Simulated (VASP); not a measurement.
# PbBrF in VASP: notebook, part 2 of 3

VASP 6.6.1. Earlier steps stand in the parts before.

**3. Single point, PBE**

INCAR reads:

```
  PREC = Accurate
  ENCUT = 520
  EDIFF = 1E-6
  ISMEAR = 1
  SIGMA = 0.15
  LREAL = False
  LASPH = True
  NELM = 100
  ALGO = Fast
  ISIF = 2
  LWAVE = False
  LCHARG = False
  GGA = PE
  NBANDS = 37
```

KPOINTS reads:

```
Automatic mesh
0
Gamma
  4 2 1
```

POSCAR reads:

```
PbBrF
1.0
   -4.0593000000      0.0000000000      0.0000000000
    0.0143490000      8.4360930000      0.0000000000
    0.0000000000      0.0000000000    -13.4764110000
Pb F Br
2 2 2
Direct
    0.9978889006      0.9389096351      0.8332887740
    0.4968554210      0.3803895950      0.8072695319
    0.9563685348      0.1916365787      0.7451837140
    0.4776950602      0.1134265590      0.8833637532
    0.0135466230      0.3711622193      0.9776226029
    0.4549820764      0.7111117670      0.9283355190
```

Potentials or basis: VASP PAW PBE potentials, release 64 (Pb_d, F, Br).

Started as:

```console
cat potpaw_PBE.64/Pb_d/POTCAR potpaw_PBE.64/F/POTCAR potpaw_PBE.64/Br/POTCAR > POTCAR
mpirun -np 1 vasp_std > vasp.out
```

OUTCAR:

```text
PREC = Accurate
   ENCUT = 520
   EDIFF = 1E-6
   ISMEAR = 1
   LREAL = False
   LASPH = True
   NELM = 100
   ISIF = 2
   GGA = PE

 ion  position               nearest neighbor table
   1  0.998  0.939  0.833-   3 2.45   4 2.53   4 2.66   6 2.96   6 3.19
   2  0.497  0.380  0.807-   4 2.48   3 2.59   3 2.84   5 3.02   5 3.11   6 3.24
   3  0.956  0.192  0.745-   1 2.45   2 2.59   2 2.84
   4  0.478  0.113  0.883-   2 2.48   1 2.53   1 2.66
   5  0.014  0.371  0.978-   2 3.02   2 3.11
   6  0.455  0.711  0.928-   1 2.96   1 3.19   2 3.24

  LATTYP: Found a simple monoclinic cell.
 ALAT       =     4.0593000000
 B/A-ratio  =     3.3198854482
 C/A-ratio  =     2.0782167376
 COS(beta)  =    -0.0017009034

  Lattice vectors:

 A1 = (  -4.0593000000,   0.0000000000,   0.0000000000)
 A2 = (   0.0000000000,   0.0000000000,  13.4764110000)
 A3 = (   0.0143490000,   8.4360930000,   0.0000000000)

Analysis of symmetry for initial positions (statically):
=====================================================================
 Subroutine PRICEL returns:
 Original cell was already a primitive cell.

 Routine SETGRP: Setting up the symmetry group for a
 simple monoclinic supercell.

 Subroutine GETGRP returns: Found  1 space group operations
 (whereof  1 operations were pure point group operations)
 out of a pool of  4 trial point group operations.

The static configuration has the point symmetry C_1 .

Analysis of symmetry for dynamics (positions and initial velocities):
=====================================================================
 Subroutine PRICEL returns:
 Original cell was already a primitive cell.

 Routine SETGRP: Setting up the symmetry group for a
 simple monoclinic supercell.

 Subroutine GETGRP returns: Found  1 space group operations
 (whereof  1 operations were pure point group operations)
 out of a pool of  4 trial point group operations.

The dynamic configuration has the point symmetry C_1 .

 Subroutine INISYM returns: Found  1 space group operations
 (whereof  1 operations are pure point group operations),
 and found     1 'primitive' translations

----------------------------------------------------------------------------------------

                                     Primitive cell

  volume of cell :     461.4947

  direct lattice vectors                    reciprocal lattice vectors
    -4.059300000  0.000000000  0.000000000    -0.246347892  0.000419015  0.000000000
     0.014349000  8.436093000  0.000000000     0.000000000  0.118538285  0.000000000
     0.000000000  0.000000000-13.476411000     0.000000000  0.000000000 -0.074203733

  length of vectors
     4.059300000  8.436105203 13.476411000     0.246348249  0.118538285  0.074203733

  position of ions in fractional coordinates (direct lattice)
     0.997888901  0.938909635  0.833288774
     0.496855421  0.380389595  0.807269532
     0.956368535  0.191636579  0.745183714
     0.477695060  0.113426559  0.883363753
     0.013546623  0.371162219  0.977622603
     0.454982076  0.711111767  0.928335519

  ion indices of the primitive-cell ions
   primitive index   ion index
                 1           1
                 2           2
                 3           3
[... 27 lines left out ...]

 Found      6 irreducible k-points:

 Following reciprocal coordinates:
            Coordinates               Weight
  0.000000  0.000000  0.000000      1.000000
  0.250000 -0.000000  0.000000      2.000000
  0.500000 -0.000000  0.000000      1.000000
  0.000000  0.500000  0.000000      1.000000
  0.250000  0.500000  0.000000      2.000000
  0.500000  0.500000  0.000000      1.000000
   k-points           NKPTS =      6   k-points in BZ     NKDIM =      6   number of bands    NBANDS=     37
   number of dos      NEDOS =    301   number of ions     NIONS =      6
   total plane-waves  NPLWV = 192000
   dimension x,y,z NGX =    30 NGY =   64 NGZ =  100
   dimension x,y,z NGXF=    60 NGYF=  128 NGZF=  200
   ions per type =               2   2   2
   NGX,Y,Z   is equivalent  to a cutoff of  12.29, 12.61, 12.34 a.u.
   NGXF,Y,Z  is equivalent  to a cutoff of  24.57, 25.22, 24.67 a.u.
 SYSTEM =  unknown system
   PREC   = accura    normal or accurate (medium, high low for compatibility)
   ISTART =      0    job   : 0-new  1-cont  2-samecut
   ICHARG =      2    charge: 1-file 2-atom 10-const
   ISPIN  =      1    spin polarized calculation?
   LNONCOLLINEAR =      F non collinear calculations
   LSORBIT =      F    spin-orbit coupling
   LASPH  =      T    aspherical Exc in radial PAW
   ENCUT  =  520.0 eV  38.22 Ry    6.18 a.u.   7.55 15.69 25.06*2*pi/ulx,y,z
   NELM   =    100;   NELMIN=  2; NELMDL= -5     # of ELM steps
   EDIFF  = 0.1E-05   stopping-criterion for ELM
   LREAL  =      F    real-space projection
   EDIFFG = 0.1E-04   stopping-criterion for IOM
   NSW    =      0    number of steps for IOM
   IBRION =     -1    ionic relax: 0-MD 1-quasi-New 2-CG
   NFREE  =      0    steps in history (QN), initial steepest desc. (CG)
   ISIF   =      2    stress and relaxation
   ISYM   =      2    0-nonsym 1-usesym 2-fastsym
   POTIM  = 0.5000    time-step for ionic-motion
   TEBEG  =    0.0;   TEEND  =   0.0 temperature during run
   PSTRESS=    0.0 pullay stress
   NELECT =      56.0000    total number of electrons
   NUPDOWN=      -1.0000    fix difference up-down
   EMIN   =  10.00;   EMAX   =-10.00  energy-range for DOS
   EFERMI =   0.00;   METHOD = LEGACY
   ISMEAR =     1;   SIGMA  =   0.15  broadening in eV -4-tet -1-fermi 0-gaus
   EFERMI_NEDOS =   21; number of points for ismear=-14 and -15
   IALGO  =     68    algorithm
   IMIX   =      4    mixing-type and parameters
     AMIX     =   0.40;   BMIX     =  1.00
     AMIX_MAG =   1.60;   BMIX_MAG =  1.00
  volume/ion in A,a.u.               =      76.92       519.05
  Fermi-wavevector in a.u.,A,eV,Ry     =   0.810492  1.531607  8.937624  0.656897
  Thomas-Fermi vector in A             =   1.919677
   LORBIT       =      0    0 simple, 1 ext, 2 COOP (PROOUT), +10 PAW based schemes
   GGA     = PE    functional components
   LHFCALC =     F    Hartree Fock is set to
   AEXX    =    0.0000 exact exchange contribution
   IVDW    =     0    specifies the selected vdW correction
   LEPSILON=     F    determine dielectric tensor
   LRPA    =     F    only Hartree local field effects (RPA)
 non-spin polarized calculation
 RMM-DIIS sequential band-by-band and
 Methfessel and Paxton  Order N= 1 SIGMA  =   0.15
  energy-cutoff  :      520.00
  volume of cell :      461.49
 maximum number of plane-waves:     12463
   NGX = 15   NGY = 31   NGZ = 51

 number of electron      56.0000012 magnetization

 Free energy of the ion-electron system (eV)
  ---------------------------------------------------
  ext. energy  EPLUGINS =         0.00000000
  ---------------------------------------------------
  free energy    TOTEN  =       -22.24830241 eV

  energy without entropy =      -22.25813015  energy(sigma->0) =      -22.25157832

 E-fermi :  -3.0511     XC(G=0):  -3.7013

 val. band max:       -3.1190701287   @ k =   0.0000   0.5000   0.0000
 cond. band min:      -1.2676521314   @ k =   0.0000   0.0000   0.0000
 fundamental gap:      1.8514179973
 Fermi energy:        -3.0511102288

 k-point     1 :       0.0000    0.0000    0.0000
  band No.  band energies     occupation
      1     -24.7546      2.00000
      2     -24.3810      2.00000
      3     -19.7818      2.00000
      4     -19.7341      2.00000
      5     -19.6715      2.00000
      6     -19.5664      2.00000
[... 229 lines left out ...]
     36       3.9536      0.00000
     37       4.4680      0.00000

------------------------ aborting loop because EDIFF is reached ----------------------------------------

  FORCE on cell =-STRESS in cart. coord.  units (eV):
  Direction    XX          YY          ZZ          XY          YZ          ZX
  --------------------------------------------------------------------------------------
  -------------------------------------------------------------------------------------
  Total       -2.4125445     -2.7769516     -3.4207883      0.1545656     -0.3455345     -0.3143346
  in kB       -8.3756622     -9.6407791    -11.8759956      0.5366075     -1.1995966     -1.0912795
  external PRESSURE =      -9.9641456 kB  Pullay stress =       0.0000000 kB

 VOLUME and BASIS-vectors are now :
 -----------------------------------------------------------------------------
  energy-cutoff  :      520.00
  volume of cell :      461.49
      direct lattice vectors                 reciprocal lattice vectors
    -4.059300000  0.000000000  0.000000000    -0.246347892  0.000419015  0.000000000
     0.014349000  8.436093000  0.000000000     0.000000000  0.118538285  0.000000000
     0.000000000  0.000000000-13.476411000     0.000000000  0.000000000 -0.074203733

 POSITION                                       TOTAL-FORCE (eV/Angst)
 -----------------------------------------------------------------------------------
     -4.03726      7.92073    -11.22974         0.137135      1.105972     -0.490105
     -2.01143      3.20900    -10.87910        -0.058208     -1.292084     -1.526558
     -3.87944      1.61666    -10.04240        -0.113338      0.301506      0.066993
     -1.93748      0.95688    -11.90457         0.072621     -0.682109      0.570928
     -0.04966      3.13116    -13.17484         0.242296     -0.019976      0.931228
     -1.83670      5.99900    -12.51063        -0.280507      0.586691      0.447514
 -----------------------------------------------------------------------------------
    total drift:                                0.000273     -0.000445      0.001549

  FREE ENERGIE OF THE ION-ELECTRON SYSTEM (eV)
  ---------------------------------------------------
  free  energy   TOTEN  =       -22.2483024074 eV

  energy  without entropy=      -22.2581301544  energy(sigma->0) =      -22.25157832
```

OSZICAR:

```text
N       E                     dE             d eps       ncg     rms          rms(c)
DAV:   1     0.589350050305E+03    0.58935E+03   -0.22536E+04   460   0.121E+03
DAV:   2     0.679681887907E+02   -0.52138E+03   -0.50578E+03   574   0.325E+02
DAV:   3    -0.223659548029E+02   -0.90334E+02   -0.89538E+02   547   0.161E+02
[... 15 lines left out ...]
RMM:  19    -0.222482721908E+02   -0.33913E-04   -0.43130E-06   451   0.104E-02    0.103E-03
RMM:  20    -0.222482907966E+02   -0.18606E-04   -0.28432E-06   419   0.712E-03    0.702E-04
RMM:  21    -0.222482980439E+02   -0.72473E-05   -0.13829E-06   401   0.660E-03    0.510E-04
RMM:  22    -0.222483017179E+02   -0.36739E-05   -0.10074E-06   379   0.671E-03    0.228E-04
RMM:  23    -0.222483024074E+02   -0.68958E-06   -0.59033E-07   353   0.544E-03
   1 F= -.22248302E+02 E0= -.22251578E+02  d E =0.982775E-02
```

It took 4.1 min on 1 thread of Intel Xeon Platinum 8175M at 2.50GHz (Skylake/Cascade Lake), shared host; peak memory 0.49 GiB.

Results:

```
Free energy            : -22.2483 eV
Largest force          : 2.001 eV/Å
Band gap on the k mesh : 1.85 eV, indirect (least direct gap 1.95 eV)
```

Forces in eV/Å, atoms in the order of the input:
```
Pb   0.137  1.106 -0.490
Pb  -0.058 -1.292 -1.527
F   -0.113  0.302  0.067
F    0.073 -0.682  0.571
Br   0.242 -0.020  0.931
Br  -0.281  0.587  0.448
```

Levels at points of the mesh, in eV from the valence-band top:
| k point | band 24 | band 25 | band 26 | band 27 | band 28 | band 29 | band 30 | band 31 | band 32 | band 33 |
| --- | --- | --- | --- | --- | --- | --- | --- | --- | --- | --- |
| (0.00, 0.00, 0.00) | -1.26 | -1.12 | -0.88 | -0.31 | -0.10 | 1.85 | 3.07 | 3.23 | 4.56 | 4.99 |
| (0.50, 0.00, 0.00) | -1.60 | -1.37 | -1.20 | -1.14 | -0.15 | 2.30 | 2.91 | 3.16 | 3.69 | 4.49 |
| (0.00, 0.50, 0.00) | -1.36 | -1.16 | -0.85 | -0.27 | 0.00 | 2.00 | 3.02 | 3.44 | 3.98 | 4.91 |
| (0.50, 0.50, 0.00) | -1.82 | -1.27 | -1.10 | -0.82 | -0.09 | 2.51 | 2.68 | 2.79 | 3.82 | 4.50 |

Caveat: spin-orbit coupling is left out, which as a rule narrows the gap of such compounds by several tenths of an eV.

(Part 2 of 3 ends here.)
